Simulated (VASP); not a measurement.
The cell holds one TaC (rock salt) (110) slab, with vacuum along c, ions free to move until forces fall under 0.03 eV/Å, no reconstruction beyond this cell, dipole correction on.

Data:

```
TaC
1.0
    3.16682     0.00000     0.00000
    0.00000     4.47856     0.00000
    0.00000     0.00000    24.56286
Ta C
6 6
Direct
  0.00000   0.00000   0.34597
  0.50000   0.50000   0.39886
  0.00000   0.00000   0.46657
  0.50000   0.50000   0.53343
  0.00000   0.00000   0.60114
  0.50000   0.50000   0.65403
  0.50000   0.00000   0.40256
  0.00000   0.50000   0.33774
  0.50000   0.00000   0.53209
  0.00000   0.50000   0.46791
  0.50000   0.00000   0.66226
  0.00000   0.50000   0.59744
```

Method: PBE GGA, VASP's PBE PAW potentials (set 64) (plane waves; VASP). Run with 450 eV cut-off, 9×6×1 Γ-centred mesh, first-order Methfessel-Paxton smearing of 0.10 eV, potentials Ta_pv C.

Slab and bulk use different k-meshes, so the surface energy is good to a few per cent at best. Unless said otherwise, spin-orbit coupling is left out, though it shifts the bands of the heavy elements here.

Task: Predict its surface energy, work function, band gap (on the k-mesh).

Result: 
| Quantity | Result |
|---|---|
| surface energy | 3.18 J/m^2 |
| work function | 3.93 eV |
| band gap (on the k-mesh) | none (metal, semimetal or under 0.01 eV) |

The cell is a thin slab with vacuum, built from TaC (rock salt): (110) face.
